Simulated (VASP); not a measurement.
These are LDA (Ceperley-Alder, Perdew-Zunger), VASP's LDA PAW potentials (set 64) (plane waves; VASP) values and carry that method's errors.

VASP input:

**POSCAR**
```
PbTe
1
    0.0000000000     2.9468018455     2.9468018455
    2.9468018455    -0.0000000000     2.9468018455
    2.9468018455     2.9468018455    -0.0000000000
Te Pb
1 1
Direct
  0.5000000000   0.5000000000   0.5000000000
  0.0000000000   0.0000000000   0.0000000000
```

INCAR:
```
SYSTEM = PbTe
PREC = Accurate
ENCUT = 500
EDIFF = 1E-6
NELM = 100
ALGO = Normal
LREAL = .FALSE.
LASPH = .TRUE.
ISMEAR = 0
SIGMA = 0.05
LMAXMIX = 4
LWAVE = .FALSE.
LCHARG = .FALSE.
IBRION = 2
ISIF = 3
NSW = 40
EDIFFG = -0.02
PSTRESS = 300
```

KPOINTS:
```
Regular mesh
0
G
  8 8 8
```

POTCAR, in this order: Te Pb_d (LDA.64 set). Program: vasp_std.

Energy and stress use the plane-wave basis of the starting cell. Unless said otherwise, spin-orbit coupling is left out, though it shifts the bands of the heavy elements here.

What does the run give for the energy per atom (σ→0, without the pressure–volume term) and volume per atom?

```yaml
energy per atom (σ→0): -3.777 eV/atom
volume_per_atom: 23.91 Å³/atom
```

**OSZICAR**
```
...
   3 F= 0.13998000E+01 E0= 0.13998003E+01  d E =-.110648E+00
       N       E                     dE             d eps       ncg     rms          rms(c)
DAV:   1    -0.755707958788E+01    0.29515E-01   -0.72867E-02  1022   0.559E+00    0.296E-01
DAV:   2    -0.755507451816E+01    0.20051E-02   -0.42587E-03   998   0.148E+00    0.949E-02
DAV:   3    -0.755473631926E+01    0.33820E-03   -0.12871E-03  1022   0.727E-01    0.153E-02
DAV:   4    -0.755473521815E+01    0.11011E-05   -0.32332E-05   848   0.537E-02    0.176E-02
DAV:   5    -0.755473560510E+01   -0.38695E-06   -0.48622E-06   982   0.276E-02
   4 F= 0.13993920E+01 E0= 0.13993926E+01  d E =-.111056E+00
```

With PSTRESS set, F and E0 in OSZICAR are enthalpies that include the pressure–volume term, while the energy per atom above leaves it out. The compound is PbTe in the rock salt structure. This run relaxes it under an external pressure of 30 GPa, where real PbTe has already left the rock salt structure for denser phases, so the cell is hypothetical. Symmetry was kept, so distortions that lower it aren't found.
